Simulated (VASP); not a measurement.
Computed with r2SCAN meta-GGA, VASP's PBE PAW potentials (set 64) (plane waves; VASP 6.6.1).

VASP ran on this input.

File KPOINTS:
```
K-points
0
G
 5 3 1
0 0 0
```

File POSCAR:
```
SnTe(110) slab
1
    4.5043447066     0.0000000000     0.0000000000
    0.0000000000     6.3701051700     0.0000000000
   -0.0000000000    -0.0000000000    28.6319546183
Sn Te
6 6
Direct
  0.0000000000   0.0000000000   0.3082192366
  0.5000000000   0.5000000000   0.3741187552
  0.0000000000   0.0000000000   0.4653910705
  0.5000000000   0.5000000000   0.5346089295
  0.0000000000   0.0000000000   0.6258812448
  0.5000000000   0.5000000000   0.6917807634
  0.5000000000   0.0000000000   0.3771149135
  0.0000000000   0.5000000000   0.3051864089
  0.5000000000   0.0000000000   0.5361839066
  0.0000000000   0.5000000000   0.4638160934
  0.5000000000   0.0000000000   0.6948135911
  0.0000000000   0.5000000000   0.6228850865
```

INCAR:
```
! general
SYSTEM =SnTe(110) slab
PREC   =Normal
ENCUT  =400
LREAL  =.FALSE.
LASPH  =.TRUE.

! electronic loop
EDIFF  =1E-5
NELM   =100
NELMIN =4
ALGO   =Normal
LMAXMIX=4
LMIXTAU=.TRUE.

! smearing
ISMEAR =0
SIGMA  =0.05

! functional
METAGGA=R2SCAN

! ions
IBRION =2
NSW    =120
ISIF   =2
EDIFFG =-0.03

! output
LWAVE  =.TRUE.
LCHARG =.FALSE.

! other
LDIPOL =.TRUE.
IDIPOL =3
DIPOL  =0.5 0.5 0.5
```

POTCAR, in this order: Sn_d Te (PBE.64 set). Program: vasp_std.

**Question.** Predict the energy per atom (σ→0).

**Answer.** 
```yaml
energy per atom (σ→0): -25.287 eV/atom
```

### OSZICAR
```
...
DAV:   3    -0.303448942347E+03   -0.30002E-03   -0.14984E-03  1040   0.163E-01    0.394E-02
DAV:   4    -0.303449291583E+03   -0.34924E-03   -0.18152E-04   856   0.660E-02    0.256E-02
DAV:   5    -0.303449400294E+03   -0.10871E-03   -0.10174E-04   760   0.516E-02    0.126E-02
DAV:   6    -0.303449650403E+03   -0.25011E-03   -0.14424E-04   728   0.524E-02    0.426E-03
DAV:   7    -0.303449685040E+03   -0.34637E-04   -0.80074E-05   720   0.492E-02    0.447E-03
DAV:   8    -0.303449742268E+03   -0.57228E-04   -0.28942E-05   632   0.269E-02    0.288E-03
DAV:   9    -0.303449744505E+03   -0.22367E-05   -0.14741E-05   600   0.203E-02
  20 F= -.30344974E+03 E0= -.30344974E+03  d E =-.300876E-03
```

The cell is a thin slab with vacuum, built from SnTe (rock salt, which distorts at low temperature): (110) face.
